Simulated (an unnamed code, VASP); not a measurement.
**Cross-check of InP (honeycomb InP, 1 layer) between VASP and the unnamed code**

Wanted: the spread between two codes on one cell, functional and k mesh. The structure shown is the start of the unnamed-code relaxation below; VASP solves that cell, so the two are compared at the walk's first step.

Main program and level: unnamed code; plane waves, with VASP 6.6.1 beside it; PBE.

### 1. Set-up

The cell holds 2 atoms: 1 P and 1 In. Its edges and angles: a = 4.250 Å, b = 4.250 Å, c = 17.500 Å, α = 90.0°, β = 90.0°, γ = 120.0°. Vacuum lies along c.

### 2. The unnamed code: relaxation, PBE

The unnamed code runs on its default PAW (the set named soft_2) files.

The two programs are compared at the cell with which this relaxation starts, whose forces are those of its first step.

The input, input.yaml:

```yaml
crystal:
  lattice:
    - [4.25, 0.0, 0.0]
    - [-2.125, 3.6806079661, 0.0]
    - [0.0, 0.0, 17.5]
  atoms:
    - { symbol: P, position: [0.6666666667, 0.3333333333, 0.4857142857] }
    - { symbol: In, position: [0.3333333333, 0.6666666667, 0.5142857143] }
kpoints:
  mp_grid: { grid: [6, 6, 1] }
hamiltonian:
  xc: pbe
scf:
  occupations: { method: fermi_dirac, width: 0.05 }
  convergence: { dr2_threshold: 1.0e-08 }
efield:
  axis: 3
  dipole_correction: true
  ramp_position: 0.97
  ramp_width: 0.04
relax:
  f_tol: 0.01
  cell: { fix: [c, alpha, beta] }
output:
  write_potential: true
  write_density: true
  volumetric_format: npy
```

On the command line:

```console
dft run input.yaml --threads 2 --pin off --max-ram 4096MiB --backend cpu --events-out ev --progress --plain --runs-dir out
```

Numbers of over 12 decimals in the logs are rounded to 6 here.

Log:

```text
Warning: relax.cell: scf.convergence.dr2_threshold = 1e-8 eV is looser than the 2e-10 eV advised for a relaxation that steers and ends on the stress (1e-10 eV for each atom of the cell: 2). What an SCF threshold leaves in a stress goes as its square root, and in the free energy as the threshold itself, and one threshold admits the most on a small cell: [figures from the program's tests cut] Set scf.convergence.dr2_threshold to 2e-10 eV or tighter. The threshold is an SCF's pass mark: one that does not reach it within its budget of iterations ends unconverged, or closes short of it on a stop that the run arms, and scf.convergence.dr2_threshold's page says what that costs each kind of run
Engine: dft, aarch64-unknown-linux-gnu
Pseudopotentials: kind: paw
Pseudopotential: P, paw, valence charge 5, recommended cutoff 420 eV (normal), P.paw
Pseudopotential: In, paw, valence charge 13, recommended cutoff 420 eV (normal), In.paw
Functional definition: PBE
  parameter kappa = 0.804
  parameter beta = 0.066725
  exchange = pbe_x(kappa = kappa, mu = beta*pi^2/3)
  correlation = pbe_c(beta = beta)
Crystal: 2 atoms, lattice volume = 273.745 Å³
Basis set: ecut = 420 eV, 5333 PW (Γ), exchange–correlation on 60×60×240 points (8 copies of the dense FFT grid, shifted against one another)
Bands: 13, of which v1, the nominal top of the filled ones, is band 9 counted from 1 (8 counted from 0)
Symmetry: 6 space group operations
Space group: P3m1 (ITA 156), of the structure as read, at distance tolerance 6.5e-5 Å
k-points: 7 of 36 (time reversal used)
Non-local potential: P, projectors of the file, l = 0: 2, l = 1: 2, l = 2: 2
Non-local potential: In, projectors of the file, l = 0: 2, l = 1: 2, l = 2: 2, l = 3: 2
PAW form: soft (Blöchl's): semilocal exchange-correlation on the pseudo side does not see the compensation charge
PAW one-centre angular grid: P, 110 points (default); XC on 64 Gauss nodes
PAW one-centre angular grid: In, 590 points (default); XC on 64 Gauss nodes
Initial density: superposition of atomic densities (neutral atoms: chi_scale 0, normalization atom), corrected by the library's trained network
Initial wavefunctions: pseudopotential atomic-orbital guess
Functional: x = pbe(κ = 0.804, μ = 0.219515), c = pbe(β = 0.066725)
SCF iter   1: F=—  HF=-6353.123460 eV  |F-HF|=—  |Δ(HF+E_count)|=         —  Δρ=1.80e-3  dr2=1.49e-2  ethr=1.77e-3  p=0.077 e·Å  D=5.06e-2 V/Å  ΔV_dip=-0.89 eV  dr2_dipole=3.30e-5  V_vac-E_F(+/−)=4.22/5.11 eV  ⟨swp⟩=7.6  Hψ=683  notcnv=0
efield: sawtooth ramp at fractional position 0.9700 (set: `efield.ramp_position`, or a place that a band, a saddle search or an elastic batch's reference lends), width 0.0400; the density the first Hamiltonian is built on has a dipole p = 0.077 e·Å; the dipole correction subtracts the counter field D = 5.06e-2 V/Å, which shifts the + side's vacuum level by -0.89 eV against the − side's; the planar-averaged density in the ramp window peaks in size at 8.6e-6 e/Å³
preconditioner: auto → none  [insulator: Δε(μ)=0.883 eV  Ē_g=13.785 eV  σ=0.050 eV  W_gap=1.00  n_scr=14 (ndim 8)  ℏωp=9.5 eV  f_vac=0.721  D(μ)=0.00/eV (n_scr^D=0)  ε∞_Penn≈1.5]
SCF iter   2: F=—  HF=-6353.123916 eV  |F-HF|=—  |Δ(HF+E_count)|=   4.56e-4  Δρ=6.42e-4  dr2=1.57e-3  ethr=8.28e-5  p=0.082 e·Å  D=5.39e-2 V/Å  ΔV_dip=-0.94 eV  dr2_dipole=2.58e-5  V_vac-E_F(+/−)=4.21/5.15 eV  ⟨swp⟩=2.7  Hψ=238  notcnv=0
SCF iter   3: F=—  HF=-6353.124902 eV  |F-HF|=—  |Δ(HF+E_count)|=   9.86e-4  Δρ=3.12e-4  dr2=6.39e-4  ethr=8.70e-6  p=0.086 e·Å  D=5.71e-2 V/Å  ΔV_dip=-1.00 eV  dr2_dipole=4.45e-5  V_vac-E_F(+/−)=4.16/5.16 eV  ⟨swp⟩=3.0  Hψ=196  notcnv=0
SCF iter   4: F=—  HF=-6353.125275 eV  |F-HF|=—  |Δ(HF+E_count)|=   3.73e-4  Δρ=2.25e-4  dr2=7.22e-4  ethr=3.55e-6  p=0.081 e·Å  D=5.34e-2 V/Å  ΔV_dip=-0.93 eV  dr2_dipole=1.38e-4  V_vac-E_F(+/−)=4.20/5.13 eV  ⟨swp⟩=2.3  Hψ=175  notcnv=0
SCF iter   5: F=—  HF=-6353.125180 eV  |F-HF|=—  |Δ(HF+E_count)|=   9.45e-5  Δρ=6.48e-5  dr2=2.15e-5  ethr=3.55e-6  p=0.085 e·Å  D=5.60e-2 V/Å  ΔV_dip=-0.98 eV  dr2_dipole=2.15e-6  V_vac-E_F(+/−)=4.17/5.15 eV  ⟨swp⟩=2.0  Hψ=104  notcnv=0
SCF iter   6: F=—  HF=-6353.125192 eV  |F-HF|=—  |Δ(HF+E_count)|=   1.17e-5  Δρ=1.86e-5  dr2=9.11e-7  ethr=1.20e-7  p=0.085 e·Å  D=5.64e-2 V/Å  ΔV_dip=-0.99 eV  dr2_dipole=4.02e-8  V_vac-E_F(+/−)=4.17/5.15 eV  ⟨swp⟩=3.0  Hψ=158  notcnv=0
SCF iter   7: F=—  HF=-6353.125140 eV  |F-HF|=—  |Δ(HF+E_count)|=   5.21e-5  Δρ=3.69e-6  dr2=3.24e-8  ethr=5.06e-9  p=0.085 e·Å  D=5.64e-2 V/Å  ΔV_dip=-0.99 eV  dr2_dipole=2.20e-10  V_vac-E_F(+/−)=4.17/5.15 eV  ⟨swp⟩=2.3  Hψ=125  notcnv=0
[...]
SCF iter   3: F=—  HF=-6353.128642 eV  |F-HF|=—  |Δ(HF+E_count)|=   1.06e-4  Δρ=8.76e-5  dr2=7.14e-5  ethr=3.08e-6  p=0.084 e·Å  D=5.64e-2 V/Å  ΔV_dip=-0.99 eV  dr2_dipole=1.14e-5  V_vac-E_F(+/−)=4.13/5.11 eV  ⟨swp⟩=2.9  Hψ=147  notcnv=0
SCF iter   4: F=—  HF=-6353.128632 eV  |F-HF|=—  |Δ(HF+E_count)|=   9.26e-6  Δρ=4.19e-5  dr2=4.30e-6  ethr=3.97e-7  p=0.085 e·Å  D=5.71e-2 V/Å  ΔV_dip=-1.00 eV  dr2_dipole=1.17e-7  V_vac-E_F(+/−)=4.12/5.12 eV  ⟨swp⟩=2.0  Hψ=108  notcnv=0
SCF iter   5: F=—  HF=-6353.128577 eV  |F-HF|=—  |Δ(HF+E_count)|=   5.58e-5  Δρ=1.11e-5  dr2=2.28e-7  ethr=2.39e-8  p=0.086 e·Å  D=5.72e-2 V/Å  ΔV_dip=-1.00 eV  dr2_dipole=5.57e-9  V_vac-E_F(+/−)=4.12/5.12 eV  ⟨swp⟩=2.1  Hψ=120  notcnv=0
SCF iter   6: F=-6353.128577 eV  HF=-6353.128577 eV  |F-HF|=9.93e-9  |Δ(HF+E_count)|=   1.23e-7  Δρ=2.02e-6  dr2=8.24e-9  ethr=5.56e-11  p=0.086 e·Å  D=5.72e-2 V/Å  ΔV_dip=-1.00 eV  dr2_dipole=4.64e-12  V_vac-E_F(+/−)=4.12/5.12 eV  ⟨swp⟩=9.0  Hψ=716  notcnv=0
SCF 2 converged in 6 iterations: F = -6353.128577 eV  dr2 = 8.24e-9
relax step   2: F+E_penalty+E_count = -6353.12857682 eV  Δ(F+E_penalty+E_count) = -3.437e-3 eV  max|allowed force component| = 1.371e-2 eV/Å  Δτ_max = 0.0003 Å  P = -0.048 GPa  Ω = 270.808 Å³  energy of the carried Pulay correction = +1.222e-4 eV  fix = [c, alpha, beta]  reactions: c -0.004 GPa  (6 SCF iters, accepted)
[...]
relax step   3: F+E_penalty+E_count = -6353.12881730 eV  Δ(F+E_penalty+E_count) = -2.405e-4 eV  max|allowed force component| = 1.032e-3 eV/Å  Δτ_max = 0.0013 Å  P = +0.002 GPa  Ω = 269.935 Å³  energy of the carried Pulay correction = +1.588e-4 eV  fix = [c, alpha, beta]  reactions: c +0.000 GPa  (6 SCF iters, accepted)
[...]
relax step   4: F+E_penalty+E_count = -6353.12865103 eV  Δ(F+E_penalty+E_count) = +1.663e-4 eV  max|allowed force component| = 9.835e-4 eV/Å  Δτ_max = 0.0000 Å  P = +0.002 GPa  Ω = 269.935 Å³  fix = [c, alpha, beta]  reactions: c -0.000 GPa  stress off target by 3.03e-3 GPa on what of the cell is left free  SCF on the basis re-selected at this cell (its energy is not comparable with the rows above)  (3 SCF iters)
basis re-selected at this cell: Δ(F+E_penalty+E_count) = +1.663e-4 eV, ΔP = -0.000 GPa vs the last step (what re-selecting the basis moved, of the pressure what is left beyond the Pulay correction that the steps carried, after the strain that the cell walked since its last selection, with what the two solves' SCF thresholds leave and, on support functions, any second-order correction that the steps lacked; it is no m [...]
SCF converged after 3 iterations
Free energy (F): -6353.128651 eV
Harris-Foulkes:  -6353.128651 eV  (|F-HF|=6.65e-9)
Internal energy: -6353.128649 eV  (E = F + TS)
E sigma→0 (E₀):  -6353.128650 eV
Entropy (-TS):   -0.000002 eV (-0.001 meV/atom)
Fermi energy:    -2.416193 eV
Dipole field:    D = 0.057157 V/Å  (p = 0.085265 e·Å, saw-weighted, corrected)
Work function:   Φ+ = 4.1038 eV   Φ− = 5.1040 eV
Levels:          The Fermi level and band energies are counted from a zero that moves with the ramp; work functions are not
--- Per-component energies (eV) ---
  E_band       = -223.758365
  E_kinetic    = 310.683382
  E_local      = -5675.076227  (includes V_loc(G=0)·N_el)
  E_nonlocal   = 400.989069
  E_hartree    = 2604.265590
  E_xc         = -275.255900
  E_vxc        = -157.883906  (∫ρ·V_xc dr)
  E_paw        = -4724.145077  (= ΣΔE_a)
  E_vpaw       = -310.712583  (= ΣTr[D̂ρ^β])
  E_aug_tail   = 0.000029  (compensation charges beyond the density's cutoff)
  E_efield     = 0.002437  (sawtooth field / dipole correction)
  E_vefield    = -0.288999  (∫n·V_field dr)
  E_ewald      = 1005.408048
  E_smearing   = -0.000002  (= −TS)
  E_closure    = -0.000000  (closes the sum)
  Σ components = -6353.128651   (vs F -6353.128651, Δ=0.00e0)
--- Forces (eV/Å), atoms counted from 1 ---
  atom   1  P      0.00000000    -0.00000000     0.00096302
  atom   2  In     0.00000000     0.00000000    -0.00100394
  max |Σ_I F_I| component: 4.09e-5 eV/Å
--- Stress (GPa, compression-positive) ---
        0.003025      -0.000000       0.000000
       -0.000000       0.003025       0.000000
        0.000000      -0.000000      -0.000326
  P = ⅓ Tr σ = 0.0019 GPa (0.019 kbar)
--- Band table (eV; the first three rows and the last of 7) ---
  k-point 0: bands = [... 5 lower, -13.0218, -4.9142, -3.1654, -3.1654, -1.9061, 0.5727, 1.9880, 1.9880]
  k-point 1: bands = [... 5 lower, -12.7918, -5.3474, -4.2503, -3.5679, -0.7175, 0.7381, 1.8405, 2.3110]
  k-point 2: bands = [... 5 lower, -12.1912, -7.1714, -4.1920, -3.7836, -0.6346, 0.2580, 2.3595, 3.2335]
  k-point 6: bands = [... 5 lower, -11.5108, -8.0978, -5.8069, -2.9623, -0.8226, 2.4482, 2.4490, 3.8036]
--- Relaxed structure (3 steps of the walk, 3 accepted, 1 SCFs on fresh bases) ---
  F+E_penalty+E_count = -6353.12865103 eV   max|allowed force component| = 9.835e-4 eV/Å   (the final SCF, on the basis selected at the relaxed cell)
  cell:  # Å, volume = 269.9355 Å³
    - [4.220323, 0.0, 0]
    - [-2.110161, 3.654907, 0]
    - [0, 0, 17.5]
  atoms:
    - { symbol: P, position: [0.666667, 0.333333, 0.485775] }
    - { symbol: In, position: [0.333333, 0.666667, 0.514225] }
```

Wall time 4.5 s (2 threads of Arm Neoverse V2, shared host); peak memory 0.42 GiB.

The column dr2 measures how far the density is from self-consistency, as an energy; F and HF (Harris–Foulkes) agree once it is small.

### 3. VASP: single point, PBE, start cell

The same cell, functional, mesh and smearing now go to VASP, with its own data sets.

Lines of VASP's logs that name or quote its potential files are left out.

The input, INCAR:

```
SYSTEM = InP
PREC = Accurate
ENCUT = 400
EDIFF = 1E-06
NELM = 120
ISMEAR = -1
SIGMA = 0.05
LREAL = .FALSE.
ALGO = Normal
GGA = PE
NBANDS = 15
LORBIT = 11
LWAVE = .FALSE.
LCHARG = .FALSE.
ISIF = 2
LDIPOL = .TRUE.
IDIPOL = 3
DIPOL = 0.5 0.5 0.5
LVHAR = .TRUE.
LASPH = .TRUE.
GGA_COMPAT = .FALSE.
EFERMI = MIDGAP
NELMDL = -8
KPAR = 2
```

The input, POSCAR:

```
InP
1.0
    4.2500000000      0.0000000000      0.0000000000
   -2.1250000000      3.6806080000      0.0000000000
    0.0000000000      0.0000000000     17.5000000000
P In
1 1
Direct
    0.6666666214      0.3333332428      0.4857142857
    0.3333333786      0.6666667572      0.5142857143
```

The input, KPOINTS:

```
Automatic mesh
0
Gamma
6 6 1
0 0 0
```

PAW data sets: P and In_d (PBE family, release 64).

On the command line:

```console
mpirun -np 2 vasp_std
```

Log:

```text
[banner, memory and clock lines left out]
running    2 mpi-ranks, on    1 nodes
 distrk:  each k-point on    1 cores,    2 groups
 distr:  one band on    1 cores,    1 groups

 POSCAR found type information on POSCAR P In
 POSCAR found :  2 types and       2 ions
 LDA part: xc-table for (Slater+PW92), standard interpolation
 POSCAR, INCAR and KPOINTS ok, starting setup
 FFT: planning ... GRIDC
 FFT: planning ... GRID_SOFT
 FFT: planning ... GRID
 WAVECAR not read
 entering main loop
       N       E                     dE             d eps       ncg     rms          rms(c)
DAV:   1     0.102219417792E+03    0.10222E+03   -0.61527E+03   226   0.715E+02
DAV:   2     0.778326520255E+00   -0.10144E+03   -0.99488E+02   273   0.208E+02
DAV:   3    -0.789117375333E+01   -0.86695E+01   -0.86299E+01   245   0.721E+01
DAV:   4    -0.817831661647E+01   -0.28714E+00   -0.28684E+00   280   0.176E+01
DAV:   5    -0.819292711047E+01   -0.14610E-01   -0.14610E-01   330   0.283E+00
DAV:   6    -0.819325269679E+01   -0.32559E-03   -0.32557E-03   311   0.337E-01
DAV:   7    -0.819326036999E+01   -0.76732E-05   -0.76736E-05   314   0.520E-02
DAV:   8    -0.819326057821E+01   -0.20822E-06   -0.20794E-06   288   0.767E-03    0.527E+00
DAV:   9    -0.756982371941E+01    0.62344E+00   -0.14062E+00   313   0.149E+01    0.324E+00
DAV:  10    -0.753960018543E+01    0.30224E-01   -0.32589E-01   280   0.346E+00    0.108E+00
DAV:  11    -0.753411100624E+01    0.54892E-02   -0.26229E-02   295   0.171E+00    0.541E-01
DAV:  12    -0.753136907818E+01    0.27419E-02   -0.73271E-03   280   0.642E-01    0.217E-01
DAV:  13    -0.753149310441E+01   -0.12403E-03   -0.71392E-04   314   0.277E-01    0.149E-01
DAV:  14    -0.753116372209E+01    0.32938E-03   -0.39693E-04   273   0.100E-01    0.386E-02
[...]
DAV:  19    -0.753149611110E+01   -0.28553E-04   -0.17146E-05   245   0.953E-03    0.130E-02
DAV:  20    -0.753159331067E+01   -0.97200E-04   -0.83915E-06   222   0.134E-02    0.114E-02
DAV:  21    -0.753164024456E+01   -0.46934E-04   -0.40360E-06   233   0.776E-03    0.469E-03
DAV:  22    -0.753166034719E+01   -0.20103E-04   -0.11457E-06   219   0.538E-03    0.283E-03
DAV:  23    -0.753166808469E+01   -0.77375E-05   -0.36357E-07   210   0.298E-03    0.740E-04
DAV:  24    -0.753167201948E+01   -0.39348E-05   -0.22345E-07   203   0.128E-03    0.647E-04
DAV:  25    -0.753167367374E+01   -0.16543E-05   -0.76192E-08   196   0.114E-03    0.273E-04
DAV:  26    -0.753167388819E+01   -0.21445E-06   -0.59482E-09   189   0.492E-04
   1 F= -.75316739E+01 E0= -.75316708E+01  d E =-.616648E-05
```

Parts of OUTCAR (step 3):

```text
ion  position               nearest neighbor table
   1  0.667  0.333  0.486-   2 2.50   2 2.50   2 2.50
   2  0.333  0.667  0.514-   1 2.50   1 2.50   1 2.50

  LATTYP: Found a hexagonal cell.
 ALAT       =     4.2500000000
 C/A-ratio  =     4.1176470588

 Subroutine GETGRP returns: Found  6 space group operations
 (whereof  6 operations were pure point group operations)

The static configuration has the point symmetry C_3v.

 Found      7 irreducible k-points:

   k-points           NKPTS =      7   k-points in BZ     NKDIM =      7   number of bands    NBANDS=     15

   dimension x,y,z NGX =    28 NGY =   28 NGZ =  120
   dimension x,y,z NGXF=    56 NGYF=   56 NGZF=  240

   ENCUT  =  400.0 eV  29.40 Ry    5.42 a.u.   6.93  6.93 28.54*2*pi/ulx,y,z

   NELECT =      18.0000    total number of electrons

 k-points in reciprocal lattice and weights: Automatic mesh
   0.00000000  0.00000000  0.00000000       0.028
   0.16666667  0.00000000  0.00000000       0.167
   0.33333333  0.00000000  0.00000000       0.167
   0.50000000  0.00000000  0.00000000       0.083
   0.16666667  0.16666667  0.00000000       0.167
   0.33333333  0.16666667  0.00000000       0.333
   0.33333333  0.33333333  0.00000000       0.056

 dipolmoment           0.000000      0.000000     -0.084968 electrons x Angstroem

 average (electrostatic) potential at core
       1 -90.8247       2-104.0086

 E-fermi :  -2.8192

 k-point     1 :       0.0000    0.0000    0.0000
  band No.  band energies     occupation
    ...
      5     -17.1857      2.00000
      6     -13.3077      2.00000
      7      -5.2456      2.00000
      8      -3.5372      2.00000
      9      -3.5372      2.00000
     10      -2.3610      0.00021
     11       0.2141      0.00000
     12       1.5971      0.00000
     13       1.5971      0.00000
     14       1.7312      0.00000
    ...

 k-point     2 :       0.1667    0.0000    0.0000
  band No.  band energies     occupation
    ...
      5     -17.1786      2.00000
      6     -13.0834      2.00000
      7      -5.7214      2.00000
      8      -4.5667      2.00000
      9      -3.9262      2.00000
     10      -1.1532      0.00000
     11       0.3621      0.00000
     12       1.4424      0.00000
     13       1.9411      0.00000
     14       2.1933      0.00000
    ...

 k-point     3 :       0.3333    0.0000    0.0000
  band No.  band energies     occupation
    ...
      5     -17.1572      2.00000
      6     -12.5013      2.00000
      7      -7.5033      2.00000
      8      -4.5315      2.00000
      9      -4.1125      2.00000
     10      -1.0444      0.00000
     11      -0.1182      0.00000
     12       1.9968      0.00000
     13       2.8635      0.00000
     14       3.2499      0.00000
    ...

  Total       -0.5299041     -0.5299041     -0.0354951      0.0000000      0.0000000      0.0000000
  in kB       -3.1014253     -3.1014253     -0.2077462      0.0000000      0.0000000      0.0000000
  external PRESSURE =      -2.1368656 kB  Pullay stress =       0.0000000 kB

  energy-cutoff  :      400.00
  volume of cell :      273.75
      direct lattice vectors                 reciprocal lattice vectors
     4.250000000  0.000000000  0.000000000     0.235294118  0.135847121  0.000000000
    -2.125000000  3.680608000  0.000000000     0.000000000  0.271694242  0.000000000
     0.000000000  0.000000000 17.500000000     0.000000000  0.000000000  0.057142857

 POSITION                                       TOTAL-FORCE (eV/Angst)
 -----------------------------------------------------------------------------------
      2.12500      1.22687      8.50000        -0.000000     -0.000000      0.039988
      0.00000      2.45374      9.00000         0.000000      0.000000     -0.039988
 -----------------------------------------------------------------------------------
    total drift:                                0.000001     -0.000077      0.000598

  FREE ENERGIE OF THE ION-ELECTRON SYSTEM (eV)
  ---------------------------------------------------
  free  energy   TOTEN  =        -7.5316738882 eV

  energy  without entropy=       -7.5316677217  energy(sigma->0) =       -7.53167080

 vacuum level on the upper side and lower side of the slab         1.346         2.328

 total charge
# of ion       s       p       d       tot
------------------------------------------
    1        1.048   1.435   0.000   2.484
    2        0.874   0.666   9.878  11.418
--------------------------------------------------
tot          1.922   2.101   9.878  13.902

[... 3 further parts left out ...]
```

### 4. Comparison

Known differences besides the potentials themselves: the cutoff is 420 eV in the unnamed code and 400 eV in VASP. Total energies have different zeros and are not compared.

Forces (eV/Å; atoms numbered as in POSCAR):

| atom | unnamed code x, y, z | VASP x, y, z |
| --- | --- | --- |
| P1 | 0.000, 0.000, 0.039 | 0.000, 0.000, 0.040 |
| In2 | 0.000, 0.000, -0.039 | 0.000, 0.000, -0.040 |

The forces differ by 0.4 meV/Å r.m.s., which is 1.7 % of the r.m.s. force of 0.023 eV/Å (both taken over all components). Where the cell holds vacuum, a pressure given here is an average over it and none of the material.

### 5. Summary of results

```yaml
r_m_s_force_difference_single_point_pbe_start_cell: 0.4 meV/Å
```

What this shows: The r.m.s. force difference is 0.4 meV/Å (single point, PBE, start cell), within the 12 meV/Å picked in this series as the mark of a large difference. How closely two codes agree says nothing of how well the functional describes the real material.

[Lines on the potential files, build, host, timing and source positions are cut from VASP's logs without a mark.]

[Logs are printed without paths, hosts, clocks, repeated set-up lines and the standing remarks that a program may print on its own settings, such as how far it seeks lower states.]

[Hosts, paths, dates, database ids (printed as entryN), source tags and the programs' standing remarks are cut or masked in the printed files.]

[VASP runs that did not converge can be left out without a line of their own.]
